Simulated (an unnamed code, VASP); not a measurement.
## PtC: VASP beside the unnamed code

Aim: how closely do two programs agree when they are given the same cell, functional and k mesh? The cell is generated by rule, not measured, and may not be a known phase. The cell is taken from a series of runs on this material, whose earlier steps may have relaxed, scaled, displaced or heated it; both programs get it as it stands.

Calculated with the unnamed code; plane waves, with VASP 6.6.1 beside it; LDA.

The structure was built from a prototype and need not be the compound's stable phase.

### 1. Set-up

The structure is trigonal, space group P31m (No. 157). The conventional cell has a = 5.471 Å, b = 5.471 Å, c = 5.778 Å, α = 90.00°, β = 90.00°, γ = 120.00°. Pt has 4 C at 2.00 to 2.09 Å nearest. Nearest to Pt lie 4 C at 2.00 to 2.05 Å. Nearest to Pt lie 4 C at 1.99 to 2.15 Å. Nearest to C lie 4 Pt at 1.99 to 2.09 Å. Nearest to C lie 4 Pt at 2.00 to 2.05 Å. Nearest to C lie 4 Pt at 2.00 to 2.15 Å. Farther neighbours are not listed.

Coordinates:

```cif
data_structure
_symmetry_space_group_name_H-M 'P 1'
_symmetry_Int_Tables_number 1
_cell_length_a 5.4710
_cell_length_b 5.4710
_cell_length_c 5.7777
_cell_angle_alpha 90.000
_cell_angle_beta 90.000
_cell_angle_gamma 60.000
_cell_volume 149.77
loop_
_atom_site_label
_atom_site_type_symbol
_atom_site_fract_x
_atom_site_fract_y
_atom_site_fract_z
_atom_site_occupancy
Pt1 Pt 0.00000 0.31733 0.00739 1
Pt2 Pt 0.34933 0.66667 0.00739 1
Pt3 Pt 0.65067 0.01600 0.00739 1
Pt4 Pt 0.33333 0.00000 0.49392 1
Pt5 Pt 0.66667 0.33333 0.49392 1
Pt6 Pt 0.00000 0.66667 0.53433 1
C7 C 0.00000 0.34779 0.36761 1
C8 C 0.31887 0.66667 0.36761 1
C9 C 0.68113 0.98554 0.36761 1
C10 C 0.33333 0.00000 0.84857 1
C11 C 0.66667 0.33333 0.84857 1
C12 C 0.00000 0.66667 0.90569 1
```

### 2. VASP: single point, LDA, pair 1

A single point takes one fixed geometry, so differences don't come from the geometry; what else differs is listed under the comparison.

Lines of VASP's logs that name or quote its potential files are left out.

INCAR

```
SYSTEM = PtC
PREC = Accurate
ENCUT = 600
EDIFF = 1E-06
NELM = 120
ISMEAR = 1
SIGMA = 0.15
LREAL = .FALSE.
ALGO = Normal
GGA = PW92
NBANDS = 54
LASPH = .TRUE.
LORBIT = 11
LWAVE = .FALSE.
LCHARG = .FALSE.
ISIF = 2
GGA_COMPAT = .FALSE.
KPAR = 2
```

POSCAR

```
PtC
1.0
    4.7380418755      2.7355097523      0.0000000000
    0.0000000000      5.4710195045      0.0000000000
    0.0000000000      0.0000000000      5.7777226655
Pt C
6 6
Direct
    0.0000000247      0.3173324410      0.0073871746
    0.3493347896      0.6666672059      0.0073871746
    0.6506652598      0.0160019708      0.0073871746
    0.3333333580      0.0000005392      0.4939169953
    0.6666666914      0.3333338726      0.4939169953
    0.0000000247      0.6666672059      0.5343270443
    0.0000000247      0.3477944759      0.3676128254
    0.3188727547      0.6666672059      0.3676128254
    0.6811272947      0.9855399359      0.3676128254
    0.3333333580      0.0000005392      0.8485738370
    0.6666666914      0.3333338726      0.8485738370
    0.0000000247      0.6666672059      0.9056901117
```

KPOINTS

```
Automatic mesh
0
Gamma
9 9 6
0 0 0
```

PAW data sets: Pt and C (LDA family, release 64).

Launch:

```bash
mpirun -np 2 vasp_std
```

Numbers of over 12 decimals in the logs are rounded to 6 here.

What it wrote:

```text
[banner, memory and clock lines left out]
running    2 mpi-ranks, on    1 nodes
 distrk:  each k-point on    1 cores,    2 groups
 distr:  one band on    1 cores,    1 groups

 POSCAR found type information on POSCAR PtC
 POSCAR found :  2 types and      12 ions
|                                                                             |
|               ----> ADVICE to this user running VASP <----                  |
|                                                                             |
|     You enforced a specific xc type in the INCAR file but a different       |
|     [... a line on the potential file left out ...]
|     I HOPE YOU KNOW WHAT YOU ARE DOING!                                     |
|                                                                             |

 LDA part: xc-table for (Slater(with rela. corr.)+PW92), standard interpolation
 POSCAR, INCAR and KPOINTS ok, starting setup
 FFT: planning ... GRIDC
 FFT: planning ... GRID_SOFT
 FFT: planning ... GRID
 WAVECAR not read
 entering main loop
       N       E                     dE             d eps       ncg     rms          rms(c)
DAV:   1     0.533382370246E+03    0.53338E+03   -0.46282E+04  6696   0.167E+03
DAV:   2    -0.707308080275E+02   -0.60411E+03   -0.57444E+03  7538   0.342E+02
DAV:   3    -0.106851520157E+03   -0.36121E+02   -0.34905E+02  7820   0.772E+01
DAV:   4    -0.107888027982E+03   -0.10365E+01   -0.10278E+01  7896   0.136E+01
DAV:   5    -0.107911100107E+03   -0.23072E-01   -0.23057E-01  8104   0.194E+00    0.567E+01
DAV:   6    -0.959382564615E+02    0.11973E+02   -0.72472E+01  7880   0.438E+01    0.217E+01
DAV:   7    -0.944650664828E+02    0.14732E+01   -0.10988E+01  6894   0.189E+01    0.141E+01
DAV:   8    -0.943501884584E+02    0.11488E+00   -0.15026E+00  6990   0.594E+00    0.401E+00
DAV:   9    -0.942515072236E+02    0.98681E-01   -0.31046E-01  7082   0.412E+00    0.141E+00
DAV:  10    -0.942382178738E+02    0.13289E-01   -0.74987E-02  7202   0.160E+00    0.473E-01
DAV:  11    -0.942384507867E+02   -0.23291E-03   -0.59837E-03  7804   0.352E-01    0.224E-01
DAV:  12    -0.942384549067E+02   -0.41201E-05   -0.39869E-04  8022   0.101E-01    0.113E-01
DAV:  13    -0.942384315906E+02    0.23316E-04   -0.12797E-04  7280   0.678E-02    0.266E-02
DAV:  14    -0.942384292636E+02    0.23269E-05   -0.91433E-06  7848   0.142E-02    0.124E-02
DAV:  15    -0.942384280445E+02    0.12191E-05   -0.24153E-06  4928   0.774E-03    0.533E-03
DAV:  16    -0.942384278869E+02    0.15756E-06   -0.10828E-06  3750   0.513E-03
   1 F= -.94238428E+02 E0= -.94237668E+02  d E =-.228077E-02
```

Parts of OUTCAR (step 2):

```text
ion  position               nearest neighbor table
   1  0.000  0.317  0.007-  12 2.00  11 2.00  10 2.00   7 2.09   2 3.09   2 3.09   3 3.09   3 3.09
                             3 3.31   2 3.31   5 3.33   4 3.33   6 3.34   5 3.46   4 3.46
   2  0.349  0.667  0.007-  12 2.00  10 2.00  11 2.00   8 2.09   1 3.09   3 3.09   1 3.09   3 3.09
                             3 3.31   1 3.31   4 3.33   5 3.33   6 3.34   4 3.46   5 3.46
   3  0.651  0.016  0.007-  12 2.00  11 2.00  10 2.00   9 2.09   2 3.09   1 3.09   2 3.09   1 3.09
                             1 3.31   2 3.31   5 3.33   4 3.33   6 3.34   5 3.46   4 3.46
   4  0.333  0.000  0.494-   8 2.00   7 2.00   9 2.00  10 2.05   5 3.16   5 3.16   5 3.16   6 3.17
                             6 3.17   6 3.17   2 3.33   1 3.33   3 3.33   2 3.46   1 3.46   3 3.46
   5  0.667  0.333  0.494-   7 2.00   8 2.00   9 2.00  11 2.05   4 3.16   4 3.16   4 3.16   6 3.17
                             6 3.17   6 3.17   1 3.33   2 3.33   3 3.33   1 3.46   2 3.46   3 3.46
   6  0.000  0.667  0.534-   9 1.99   7 1.99   8 1.99  12 2.15   5 3.17   4 3.17   4 3.17   5 3.17
                             5 3.17   4 3.17   3 3.34   1 3.34   2 3.34
   7  0.000  0.348  0.368-   6 1.99   5 2.00   4 2.00   1 2.09
   8  0.319  0.667  0.368-   6 1.99   4 2.00   5 2.00   2 2.09
   9  0.681  0.986  0.368-   6 1.99   5 2.00   4 2.00   3 2.09
  10  0.333  0.000  0.849-   2 2.00   1 2.00   3 2.00   4 2.05
  11  0.667  0.333  0.849-   1 2.00   2 2.00   3 2.00   5 2.05
  12  0.000  0.667  0.906-   3 2.00   1 2.00   2 2.00   6 2.15

  LATTYP: Found a hexagonal cell.
 ALAT       =     5.4710195045
 C/A-ratio  =     1.0560595993

 Subroutine GETGRP returns: Found  6 space group operations
 (whereof  2 operations were pure point group operations)

The static configuration has the point symmetry C_1h.
 The point group associated with its full space group is C_3v.

 Found     62 irreducible k-points:

   k-points           NKPTS =     62   k-points in BZ     NKDIM =     62   number of bands    NBANDS=     54

   dimension x,y,z NGX =    48 NGY =   48 NGZ =   48
   dimension x,y,z NGXF=    96 NGYF=   96 NGZF=   96

   ENCUT  =  600.0 eV  44.10 Ry    6.64 a.u.  10.93 10.93 11.54*2*pi/ulx,y,z

   NELECT =      84.0000    total number of electrons

 k-points in reciprocal lattice and weights: Automatic mesh
   0.00000000  0.00000000  0.00000000       0.002
   0.11111111  0.00000000  0.00000000       0.012
   0.22222222  0.00000000  0.00000000       0.012
   0.33333333  0.00000000  0.00000000       0.012
   0.44444444  0.00000000  0.00000000       0.012
   0.22222222  0.11111111  0.00000000       0.012
   0.33333333  0.11111111  0.00000000       0.025
   0.44444444  0.11111111  0.00000000       0.025
  -0.44444444  0.11111111  0.00000000       0.012
[...]
-0.44444444  0.22222222  0.50000000       0.025
  -0.33333333  0.33333333  0.50000000       0.004

 average (electrostatic) potential at core
       1 -66.5605       2 -66.5605       3 -66.5605       4 -66.6701       5 -66.6701
       6 -66.4687       7 -51.5160       8 -51.5160       9 -51.5160      10 -51.5184
      11 -51.5184      12 -51.4507

 E-fermi :   9.0481

 k-point     1 :       0.0000    0.0000    0.0000
  band No.  band energies     occupation
    ...
     38       7.2300      2.00000
     39       7.2300      2.00000
     40       9.0427      1.05991
     41       9.0427      1.05991
     42       9.0711      0.74364
     43       9.3760     -0.00836
     44       9.7927     -0.00000
     45       9.8776     -0.00000
     46       9.8776     -0.00000
     47      10.0932     -0.00000
    ...

 k-point     2 :       0.1111    0.0000    0.0000
  band No.  band energies     occupation
    ...
     39       7.1659      2.00000
     40       8.6782      2.00269
     41       8.6867      2.00345
     42       8.9306      1.97117
     43       9.0222      1.28669
     44       9.5148     -0.00010
     45       9.7286     -0.00000
     46       9.9009     -0.00000
     47      10.4185     -0.00000
     48      10.8748     -0.00000
    ...

 k-point     3 :       0.2222    0.0000    0.0000
  band No.  band energies     occupation
    ...
     39       7.3136      2.00000
     40       7.8518      2.00000
     41       8.1078      2.00000
     42       8.3998      2.00000
     43       8.4391      2.00000
     44       9.5766     -0.00001
     45       9.9255     -0.00000
     46      10.2740     -0.00000
     47      10.9501     -0.00000
     48      11.2731     -0.00000
    ...

  Total       -0.3930990     -0.3930990     -1.2229362     -0.0000000      0.0000000      0.0000000
  in kB       -4.2052194     -4.2052194    -13.0824941     -0.0000000      0.0000000      0.0000000
  external PRESSURE =      -7.1643109 kB  Pullay stress =       0.0000000 kB

  energy-cutoff  :      600.00
  volume of cell :      149.77
      direct lattice vectors                 reciprocal lattice vectors
     4.738041876  2.735509752  0.000000000     0.211057653  0.000000000  0.000000000
     0.000000000  5.471019505  0.000000000    -0.105528827  0.182781290  0.000000000
     0.000000000  0.000000000  5.777722665     0.000000000  0.000000000  0.173078574

 POSITION                                       TOTAL-FORCE (eV/Angst)
 -----------------------------------------------------------------------------------
      0.00000      1.73613      0.04268        -0.000000      0.212035      0.300535
      1.65516      4.60296      0.04268        -0.183628     -0.106017      0.300535
      3.08288      1.86745      0.04268         0.183628     -0.106017      0.300535
      1.57935      0.91184      2.85372        -0.000000     -0.000000     -0.184297
      3.15869      3.64735      2.85372        -0.000000     -0.000000     -0.184297
      0.00000      3.64735      3.08719        -0.000000     -0.000000     -0.147804
      0.00000      1.90279      2.12396        -0.000000     -0.014656      0.012779
      1.51083      4.51963      2.12396         0.012693      0.007328      0.012779
      3.22721      7.25514      2.12396        -0.012693      0.007328      0.012779
      1.57935      0.91184      4.90282        -0.000000     -0.000000     -0.102726
      3.15869      3.64735      4.90282        -0.000000     -0.000000     -0.102726
      0.00000      3.64735      5.23283        -0.000000     -0.000000     -0.218092
 -----------------------------------------------------------------------------------
    total drift:                               -0.000105      0.000039      0.000898

  FREE ENERGIE OF THE ION-ELECTRON SYSTEM (eV)
  ---------------------------------------------------
  free  energy   TOTEN  =       -94.2384278869 eV

  energy  without entropy=      -94.2361471135  energy(sigma->0) =      -94.23766763

 total charge
# of ion       s       p       d       tot
------------------------------------------
    1        0.803   0.794   8.090   9.686
    2        0.803   0.794   8.090   9.686
    3        0.803   0.794   8.090   9.686
    4        0.818   0.786   8.093   9.697
    5        0.818   0.786   8.093   9.697
    6        0.790   0.766   8.108   9.664
    7        0.877   1.425   0.000   2.302
    8        0.877   1.425   0.000   2.302
    9        0.877   1.425   0.000   2.302
   10        0.876   1.431   0.000   2.307
   11        0.876   1.431   0.000   2.307
   12        0.873   1.415   0.000   2.288
--------------------------------------------------
tot         10.089  13.272  48.566  71.927

[... 3 further parts left out ...]
```

The run ends at a pressure of -0.72 GPa, with forces up to 0.37 eV/Å.

### 3. The unnamed code: single point, LDA, pair 1

The unnamed code runs on its default PAW (the set named soft_2) files.

The same cell, functional (in two slightly different forms), mesh and smearing now go to the unnamed code, which takes its cutoff from its data sets.

input.yaml

```yaml
crystal:
  lattice:
    - [4.7380418755, 2.7355097523, 0.0]
    - [0.0, 5.4710195045, 0.0]
    - [0.0, 0.0, 5.7777226655]
  atoms:
    - { symbol: Pt, position: [-1.1733e-06, 0.3173323587, 0.0073870955] }
    - { symbol: Pt, position: [0.3493348348, 0.6666667863, 0.0073870955] }
    - { symbol: Pt, position: [0.6506651775, 1.0160008551, 0.0073873327] }
    - { symbol: Pt, position: [0.3333333754, 1.0000000193, 0.4939169276] }
    - { symbol: Pt, position: [0.6666666474, 0.3333332912, 0.493917063] }
    - { symbol: Pt, position: [0.9999999772, 0.6666666895, 0.5343270443] }
    - { symbol: C, position: [1.0022e-06, 0.3477935238, 0.3676128158] }
    - { symbol: C, position: [0.3188726668, 0.6666666167, 0.3676128158] }
    - { symbol: C, position: [0.6811273802, 0.9855398595, 0.3676128447] }
    - { symbol: C, position: [0.3333331874, 1.0000000647, 0.8485737413] }
    - { symbol: C, position: [0.666666602, 0.3333334793, 0.8485739327] }
    - { symbol: C, position: [1.0000002106, 0.666666456, 0.9056901117] }
kpoints:
  mp_grid: { grid: [9, 9, 6] }
hamiltonian:
  xc: lda
scf:
  occupations: { method: methfessel_paxton, width: 0.15 }
output:
  forces: true
  stress: true
  eigenvalues: true
```

Launch:

```bash
dft run input.yaml --threads 4 --pin off --max-ram 7168MiB --backend cpu --events-out ev --progress --plain --runs-dir out
```

What it wrote:

```text
Warning: the atoms were moved onto the symmetric positions of the space group found under crystal.symmetry.tolerance 1.0e-5 (fractional; no operation is sought that the atoms, as they stand in a round, miss by more than twice it, and no atom is moved by as much as it), and the run uses the moved positions. Before a round's move an operation carried an atom to 1.10e-5 Å from where it should land, the largest such dist [...]
Engine: dft, x86_64-unknown-linux-gnu
Pseudopotentials: kind: paw
Pseudopotential: Pt, paw, valence charge 18, recommended cutoff 420 eV (normal), Pt.paw
Pseudopotential: C, paw, valence charge 4, recommended cutoff 420 eV (normal), C.paw
Functional definition: SPW92
  exchange = slater_x
  correlation = pw_c
Crystal: 12 atoms, lattice volume = 149.770 Å³
Basis set: ecut = 420 eV, 2893 PW (Γ)
Bands: 80, of which v1, the nominal top of the filled ones, is band 66 counted from 1 (65 counted from 0)
Symmetry: 6 space group operations
Space group: P31m (ITA 157), of the structure as read, at distance tolerance 5.3e-5 Å
k-points: 62 of 486 (time reversal used)
Non-local potential: Pt, projectors of the file, l = 0: 3, l = 1: 2, l = 2: 2, l = 3: 1
Non-local potential: C, projectors of the file, l = 0: 2, l = 1: 2, l = 2: 1
PAW form: soft (Blöchl's): semilocal exchange-correlation on the pseudo side does not see the compensation charge
PAW frozen core: Pt, regenerated for the run's functional, and the local potential with it (the file was generated under x = pbe(κ = 0.804, μ = 0.219515), c = pbe(β = 0.066725))
PAW frozen core: C, regenerated for the run's functional, and the local potential with it (the file was generated under x = pbe(κ = 0.804, μ = 0.219515), c = pbe(β = 0.066725))
PAW one-centre angular grid: Pt, 590 points (default); XC on 64 Gauss nodes
PAW one-centre angular grid: C, 110 points (default); XC on 64 Gauss nodes
Initial density: superposition of atomic densities (neutral atoms: chi_scale 0, normalization atom), corrected by the library's trained network
Initial wavefunctions: pseudopotential atomic-orbital guess
Functional: x = slater, c = lda
SCF iter   1: F=—  HF=-74916.501546 eV  |F-HF|=—  |Δ(HF+E_count)|=         —  Δρ=1.11e-2  dr2=1.31e-1  ethr=1.77e-3  ⟨swp⟩=5.4  Hψ=17464  notcnv=0
preconditioner: auto → Kerker (q_TF=auto, 2.671 Å⁻¹)  [metal: Δε(μ)=0.018 eV  Ē_g=8.611 eV  σ=0.150 eV  W_gap=0.10  n_scr=58 (ndim 8)  ℏωp=27.8 eV  f_vac=0.001  D(μ)=4.76/eV (n_scr^D=28)]
SCF iter   2: F=—  HF=-74916.469197 eV  |F-HF|=—  |Δ(HF+E_count)|=   3.23e-2  S|Δr|=    0.00e0  Δρ=5.65e-3  dr2=3.47e-2  ethr=9.91e-5  ⟨swp⟩=1.2  Hψ=6014  notcnv=0
SCF iter   3: F=—  HF=-74916.458085 eV  |F-HF|=—  |Δ(HF+E_count)|=   1.11e-2  S|Δr|=    0.00e0  Δρ=9.31e-4  dr2=1.63e-3  ethr=2.63e-5  ⟨swp⟩=2.0  Hψ=6875  notcnv=0
SCF iter   4: F=—  HF=-74916.457688 eV  |F-HF|=—  |Δ(HF+E_count)|=   3.97e-4  S|Δr|=    0.00e0  Δρ=2.28e-4  dr2=1.03e-4  ethr=1.24e-6  ⟨swp⟩=2.0  Hψ=6943  notcnv=0
SCF iter   5: F=—  HF=-74916.457682 eV  |F-HF|=—  |Δ(HF+E_count)|=   5.93e-6  S|Δr|=    0.00e0  Δρ=5.39e-5  dr2=5.09e-6  ethr=7.78e-8  ⟨swp⟩=2.2  Hψ=7087  notcnv=0
SCF iter   6: F=—  HF=-74916.457683 eV  |F-HF|=—  |Δ(HF+E_count)|=   1.07e-6  S|Δr|=    0.00e0  Δρ=1.47e-5  dr2=4.57e-7  ethr=3.86e-9  ⟨swp⟩=2.4  Hψ=7088  notcnv=0
SCF iter   7: F=-74916.457683 eV  HF=-74916.457683 eV  |F-HF|=2.08e-8  |Δ(HF+E_count)|=   5.50e-8  S|Δr|=    0.00e0  Δρ=4.01e-6  dr2=4.15e-8  ethr=7.58e-11  ⟨swp⟩=8.5  Hψ=18381  notcnv=0
SCF 1 converged in 7 iterations: F = -74916.457683 eV  dr2 = 4.15e-8
  greatest PAW one-centre occupation: 1.000 electrons in one spin orbital (limit 2), on the Pt atom at site 4 (counted from 0), in its partial waves of l = 0
SCF converged after 7 iterations
Stability not checked: this state was not tested for a lower state beside it, because cold or Methfessel-Paxton smearing, or corrected tetrahedra, fill the levels in a way that the test cannot read (fill_not_monotonic; see scf.lower_state_search)
Free energy (F): -74916.457683 eV
Harris-Foulkes:  -74916.457683 eV  (|F-HF|=2.08e-8)
Internal energy: -74916.455638 eV  (E = F + TS)
E sigma→0 (E₀):  -74916.457172 eV
Entropy (-TS):   -0.002045 eV (-0.170 meV/atom)
Fermi energy:    16.960686 eV
--- Per-component energies (eV) ---
  E_band       = -1413.257282
  E_kinetic    = 4343.422673
  E_local      = -12079.923321  (includes V_loc(G=0)·N_el)
  E_nonlocal   = 1401.529104
  E_hartree    = 4450.595149
  E_xc         = -1845.168267
  E_vxc        = -2167.717807  (∫ρ·V_xc dr)
  E_paw        = -55611.426824  (= ΣΔE_a)
  E_vpaw       = -1811.760700  (= ΣTr[D̂ρ^β])
  E_aug_tail   = 0.001137  (compensation charges beyond the density's cutoff)
  E_ewald      = -15578.645500
  E_core_change = 3.160212  (= ΣΔE_core)
  E_smearing   = -0.002045  (= −TS)
  E_closure    = -0.000000  (closes the sum)
  Σ components = -74916.457683   (vs F -74916.457683, Δ=0.00e0)
--- Forces (eV/Å), atoms counted from 1 ---
  atom   1  Pt    -0.00000000     0.21696894     0.26212757
  atom   2  Pt    -0.18790061    -0.10848447     0.26212757
  atom   3  Pt     0.18790061    -0.10848447     0.26212757
  atom   4  Pt    -0.00000000    -0.00000000    -0.20862328
  atom   5  Pt    -0.00000000    -0.00000000    -0.20862328
  atom   6  Pt    -0.00000000    -0.00000000    -0.20607637
  atom   7  C      0.00000000    -0.02096753     0.05031499
  atom   8  C      0.01815841     0.01048377     0.05031499
  atom   9  C     -0.01815841     0.01048377     0.05031499
  atom  10  C      0.00000000     0.00000000    -0.05902949
  atom  11  C      0.00000000     0.00000000    -0.05902949
  atom  12  C      0.00000000     0.00000000    -0.19603665
  max |Σ_I F_I| component: 9.09e-5 eV/Å
--- Stress (GPa, compression-positive) ---
       -1.308410       0.000000       0.000000
        0.000000      -1.308410      -0.000000
        0.000000      -0.000000      -2.040156
  P = ⅓ Tr σ = -1.5523 GPa (-15.523 kbar)
--- Band table (eV; the first three rows and the last of 62) ---
  k-point 0: bands = [... 62 lower, 15.1413, 16.9625, 16.9625, 16.9904, 17.3028, 17.7036, 17.7937, 17.7937, ... 10 higher]
  k-point 1: bands = [... 62 lower, 15.3695, 16.5948, 16.5948, 16.6992, 16.7060, 17.7879, 17.7879, 18.1566, ... 10 higher]
  k-point 2: bands = [... 62 lower, 15.8849, 15.9010, 16.1580, 16.1580, 16.2818, 17.3780, 17.3780, 18.3004, ... 10 higher]
  k-point 61: bands = [... 62 lower, 14.9391, 16.5401, 16.5401, 17.0819, 18.1407, 18.1708, 18.1708, 18.1829, ... 10 higher]
```

It took 8.5 s on 4 threads of Intel Xeon Platinum 8488C (Sapphire Rapids), shared host; peak memory 0.89 GiB.

Reading the cycles: dr2 is the Hartree energy of the density residual (eV), the measure of convergence; HF is the Harris–Foulkes estimate of the energy, which meets the free energy F at convergence.

The run ends at a pressure of -1.55 GPa, with forces up to 0.34 eV/Å.

(Part 1 of 2 ends here.)

[Lines on the potential files, build, host, timing and source positions are cut from VASP's logs without a mark.]

[Logs are printed without paths, hosts, clocks, repeated set-up lines and the standing remarks that a program may print on its own settings, such as how far it seeks lower states.]

[Hosts, paths, dates, database ids (printed as entryN), source tags and the programs' standing remarks are cut or masked in the printed files.]

[VASP runs that did not converge can be left out without a line of their own.]
